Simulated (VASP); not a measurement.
```
CELL_PARAMETERS angstrom
      0.00000     2.28713     2.28713
      2.28713     0.00000     2.28713
      2.28713     2.28713     0.00000
ATOMIC_POSITIONS crystal
  Zr 0.00000 0.00000 0.00000
  N  0.50000 0.50000 0.50000
```

All values below come from MS2 meta-GGA, VASP's PBE PAW potentials (set 64) (plane waves; VASP 6.6.1). Run with 520 eV cut-off, 15×15×15 Γ-centred mesh, tetrahedra with Blöchl corrections, potentials Zr_sv N.

Question: Predict the energy per atom (σ→0), band gap (over mesh and band path) with the smallest direct gap where there is one.

Answer: 
```
Quantity                                                               Value
----------------------------------  ----------------------------------------
band gap (over mesh and band path)  none (metal, semimetal or under 0.01 eV)
energy per atom (σ→0)                                        -11.261 eV/atom
```

Total energies compare only between runs with the same potentials, cut-off and functional.

The compound is ZrN in the rock salt structure. It was relaxed first. The electron count is odd and the run is not spin-polarised, which forces a metal.
